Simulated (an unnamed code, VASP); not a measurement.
## GdSeCl: VASP beside the unnamed code

INCAR

```
SYSTEM = GdSeCl
PREC = Accurate
ENCUT = 520
EDIFF = 1E-6
ISMEAR = 0
SIGMA = 0.02
LREAL = .False.
LASPH = .True.
NELM = 150
ALGO = Normal
ISIF = 2
LWAVE = .False.
LCHARG = .False.
ISPIN = 2
MAGMOM = 7.71 0 0
LORBIT = 11
LMAXMIX = 6
LDAU = .True.
LDAUTYPE = 2
LDAUL = 3 -1 -1
LDAUU = 6 0 0
LDAUJ = 0 0 0
LDAUPRINT = 1
LDIPOL = .True.
IDIPOL = 3
DIPOL = 0.5 0.5 0.500
GGA = PE
IVDW = 12
IBRION = 2
NSW = 60
EDIFFG = -0.01
```

KPOINTS

```
regular mesh
0
Gamma
  9 9 1
  0 0 0
```

The input POSCAR:

```
GdSeCl
1.0
    3.8688526833      0.0000000000      0.0000000000
   -1.9344263417      3.3505247072      0.0000000000
    0.0000000000      0.0000000000     32.0000000000
Gd Se Cl
1 1 1
Direct
    0.0000000000      0.0000000000      0.5022150896
    0.3333333333      0.6666666667      0.5520779450
    0.3333333333      0.6666666667      0.4457069654
```

Input for the unnamed code:

```yaml
crystal:
  lattice:
    - [3.8688526833, 0.0, 0.0]
    - [-1.9344263417, 3.3505247072, 0.0]
    - [0.0, 0.0, 32.0]
  atoms:
    - { symbol: Gd, position: [0.0, 0.0, 0.5022150896], spin: 7.71 }
    - { symbol: Se, position: [0.3333333333, 0.6666666667, 0.552077945] }
    - { symbol: Cl, position: [0.3333333333, 0.6666666667, 0.4457069654] }
  periodic: [true, true, false]
basis:
  ecutwfc: 420
kpoints:
  mp_grid: { grid: [9, 9, 1] }
  band_path:
    path:
      - [0, 0, 0]
      - [0.5, 0, 0]
      - [0.3333333333333, 0.3333333333333, 0]
      - [0, 0, 0]
    npoints: 8
hamiltonian:
  xc: pbe
  dispersion: d3bj
  hubbard: { sites: [{ species: Gd, l: f, u_eff: 6.0 }] }
scf:
  occupations: { method: gaussian, width: 0.02 }
  lower_state_search: "off"
output:
  forces: true
  stress: true
  eigenvalues: true
  populations: true
  write_density: true
  write_potential: true
  elf: true
  volumetric_format: npy
magnetization:
  spin_polarized: true
relax:
  adjacent_minimum: "off"
  f_tol: 0.01
  max_steps: 40
```

Change from the starting cell: biaxial strain -0.020, atoms relaxed.

Alike in both runs: task relaxation of the atoms; functional PBE; dispersion D3(BJ); k mesh 9 × 9 × 1; occupations gaussian, width 0.02 eV; collinear spin; Hubbard terms Gd f U = 6.0 eV.

|  | VASP | unnamed code |
| --- | --- | --- |
| version | VASP 6.6.1 | unnamed code |
| potentials or method | VASP PAW PBE potentials, release 64 (Gd, Se, Cl) | scalar-relativistic, plane waves, PAW |
| plane-wave cutoff (eV) | 520 | 420 |
| valence electrons in the cell | 31 | 41 |

```csv
,VASP,unnamed code,unnamed code less VASP
"gap on the k mesh at the Fermi level, each at its own relaxed structure (eV)",2.02,2.01,-0.008
net moment per atom (μB),2.33,2.33,0.000
size of the moment on the site where the two differ most (μB),6.88,7.00,+0.123
energy change over the relaxation (meV/atom),-2,-2,+0.4
```

Site moments also hang on the region over which each program counts them. The programs project onto different local orbitals, so the same U acts differently. The two sets of potentials don't hold the same shells in valence. The unnamed code warned: «stress_scf_threshold_loose».

Caveats: spin-orbit coupling is left out, which moves the levels of the heavy elements. The state reached can hang on the start; a lower one may exist.

How long it took:

- unnamed code: 45 s of wall time on 4 threads of an Arm Neoverse V1, started by `dft run input.yaml --threads 4 --pin off --max-ram 7168MiB --backend cpu --events-out ev --progress --plain --runs-dir out`.

Each run was timed once on a host shared with other jobs, which can slow it. The unnamed code's time covers its whole relaxation, of 3 steps. The unnamed code was a development build.
